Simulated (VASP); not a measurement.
A cell of NbC (rock salt) near equilibrium:

```xyz
2
Lattice="0.0000 2.2241 2.2241 2.2241 0.0000 2.2241 2.2241 2.2241 0.0000" Properties=species:S:1:pos:R:3 pbc="T T T"
Nb     0.0000     0.0000     0.0000
C      2.2241     2.2241     2.2241
```

Computed with PBEsol GGA, VASP's PBE PAW potentials (set 64) (plane waves; VASP 6.6.1).

```tsv
run	ΔE (meV/atom)	σxx	σyy	σzz	largest shear component, with its sign (GPa)
as it is	0.0	-0.12	-0.12	-0.12	0.00
after one change	11.9	-11.54	-11.54	-3.77	0.00
```
Stress is in GPa, positive when the cell is compressed.

**Question.** What was changed between the two runs?
(A) uniaxial strain of +1.5 % along y
(B) isotropic strain of +3.0 %
(C) biaxial strain of -2.0 % in the xy plane
(D) biaxial strain of +1.5 % in the xy plane

**Answer.** D, biaxial strain of +1.5 % in the xy plane

The compound is NbC in the rock salt structure. The electron count is odd and the run is not spin-polarised, which forces a metal.
